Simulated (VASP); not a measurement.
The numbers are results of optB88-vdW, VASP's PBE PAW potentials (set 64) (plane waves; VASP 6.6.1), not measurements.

VASP ran on this input.

**KPOINTS**
```
k-points along high-symmetry lines
15
Line-mode
Reciprocal
  0.000000   0.000000   0.000000 ! GAMMA
  0.000000   0.500000   0.000000 ! X

  0.000000   0.500000   0.000000 ! X
  0.500000   0.500000   0.000000 ! M

  0.500000   0.500000   0.000000 ! M
  0.000000   0.000000   0.000000 ! GAMMA

  0.000000   0.000000   0.000000 ! GAMMA
  0.500000   0.500000   0.500000 ! R

  0.500000   0.500000   0.500000 ! R
  0.000000   0.500000   0.000000 ! X

  0.500000   0.500000   0.500000 ! R
  0.500000   0.500000   0.000000 ! M
```

POSCAR:
```
FeAl
1.0
  2.8629479356   0.0000000000   0.0000000000
  0.0000000000   2.8629479356   0.0000000000
  0.0000000000   0.0000000000   2.8629479356
Al Fe
1 1
direct
  0.5000000000   0.5000000000   0.5000000000
  0.0000000000   0.0000000000   0.0000000000
```

**INCAR**
```
ICHARG = 11   # fixed density
AGGAC = 0.0
GGA = BO
NELM = 100   # most electronic steps
PARAM2 = 0.22
ENCUT = 520   # plane-wave cut-off (eV)
SIGMA = 0.05
PARAM1 = 0.1833333333
LWAVE = .FALSE.
LORBIT = 11
LCHARG = .FALSE.
LASPH = .TRUE.   # aspherical one-centre terms
LUSE_VDW = .TRUE.
ISMEAR = 0   # Gaussian
ALGO = Normal   # blocked Davidson
PREC = Accurate
EDIFF = 1E-7   # SCF stop (eV)
LREAL = .FALSE.
LMAXMIX = 4
SYSTEM = FeAl
```

POTCAR, in this order: Al Fe (PBE.64 set). Program: vasp_std. Read from the step before: CHGCAR.

Question: What will the output report for the number of irreducible k-points (NKPTS), largest plane-wave count, number of space-group operations, FFT grid (NGX, NGY, NGZ)?

Answer: 
| Item | Value |
|---|---|
| number of irreducible k-points (NKPTS) | 90 |
| largest plane-wave count | 655 |
| number of space-group operations | 48 |
| FFT grid (NGX, NGY, NGZ) | 24 × 24 × 24 |

The compound is FeAl in the CsCl type structure. It was relaxed first. The run is not spin-polarised, so no magnetic state was tried. The electron count is odd and the run is not spin-polarised, which forces a metal.
